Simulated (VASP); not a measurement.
VASP runs on GaCuSe$_{2}$ (space group I-42d) share one base input (PBE GGA, plane waves, VASP's PBE PAW potentials (set 64)) and change the settings named in each case.

**POSCAR**
```
GaCuSe2
6.8743150
 -0.4105689076   0.4105689076   0.8141660660
  0.4105689076  -0.4105689076   0.8141660660
  0.4105689076   0.4105689076  -0.8141660660
Ga Cu Se
2 2 4
Direct
  0.2500000000   0.7500000000   0.5000000000
  0.5000000000   0.5000000000   0.0000000000
  0.7500000000   0.2500000000   0.5000000000
  0.0000000000   0.0000000000   0.0000000000
  0.1212200000   0.1250000000   0.4962200000
  0.8750000000   0.3712200000   0.9962200000
  0.6287800000   0.6250000000   0.5037800000
  0.3750000000   0.8787800000   0.0037800000
```

File KPOINTS:
```
K-points
0
G
3 3 3
```

**INCAR**
```
ALGO  =  Normal
EDIFF  =  1E-6
ENCUT  =  300
GGA  =  PE
ISIF  =  2
ISMEAR  =  0
LASPH  =  .True.
LCHARG  =  .False.
LMAXMIX  =  4
LREAL  =  .False.
LWAVE  =  .False.
NELM  =  100
PREC  =  Accurate
SIGMA  =  0.1
SYSTEM  =  GaCuSe2
```

POTCAR, in this order: Ga_d Cu Se (PBE.64 set). Program: vasp_std.

```json
[
 {"change": "base run", "E (eV/atom)": "-3.8834", "P (GPa)": "0.89", "largest force (eV/Å)": "0.105", "gap on the mesh (eV)": "0.10", "−TS (eV)": "-0.0036"},
 {"change": "GGA removed, POTCAR Ga_d Cu Se (LDA.64 set)", "E (eV/atom)": "[?]", "P (GPa)": "[?]", "largest force (eV/Å)": "[?]", "gap on the mesh (eV)": "[?]", "−TS (eV)": "[?]"},
 {"change": "GGA_COMPAT = .FALSE., LNONCOLLINEAR = .TRUE., LSORBIT = .TRUE., MAGMOM = 0.0 0.0 0.0 0.0 0.0 0.0 0.0 0.0 0.0 0.0 0.0 0.0 0.0 0.0 0.0 0.0 0.0 0.0 0.0 0.0 0.0 0.0 0.0 0.0, program vasp_ncl", "E (eV/atom)": "-3.8955", "P (GPa)": "0.87", "largest force (eV/Å)": "0.112", "gap on the mesh (eV)": "0.07", "−TS (eV)": "-0.0043"},
 {"change": "KPOINTS 5×5×5 Γ-centred mesh", "E (eV/atom)": "[?]", "P (GPa)": "[?]", "largest force (eV/Å)": "[?]", "gap on the mesh (eV)": "[?]", "−TS (eV)": "[?]"},
 {"change": "LDAU = .TRUE., LDAUJ = 0 0 0, LDAUL = -1 2 -1, LDAUTYPE = 2, LDAUU = 0 1.0 0", "E (eV/atom)": "-3.8035", "P (GPa)": "0.87", "largest force (eV/Å)": "0.071", "gap on the mesh (eV)": "0.19", "−TS (eV)": "-0.0019"}
]
```

### Question
What belongs in the gaps?

### Answer

- GGA removed, POTCAR Ga_d Cu Se (LDA.64 set), E (eV/atom): -4.5913
- GGA removed, POTCAR Ga_d Cu Se (LDA.64 set), P (GPa): -4.61
- GGA removed, POTCAR Ga_d Cu Se (LDA.64 set), largest force (eV/Å): 0.189
- GGA removed, POTCAR Ga_d Cu Se (LDA.64 set), gap on the mesh (eV): 0.00
- GGA removed, POTCAR Ga_d Cu Se (LDA.64 set), −TS (eV): -0.0055
- KPOINTS 5×5×5 Γ-centred mesh, E (eV/atom): -3.8889
- KPOINTS 5×5×5 Γ-centred mesh, P (GPa): 0.84
- KPOINTS 5×5×5 Γ-centred mesh, largest force (eV/Å): 0.119
- KPOINTS 5×5×5 Γ-centred mesh, gap on the mesh (eV): 0.10
- KPOINTS 5×5×5 Γ-centred mesh, −TS (eV): -0.0008

Energies of different potentials or functionals have different zeros.

The structure comes from a computed database's GaCuSe2 entry; how it stands against other phases isn't given here. The cell was not relaxed at this level.
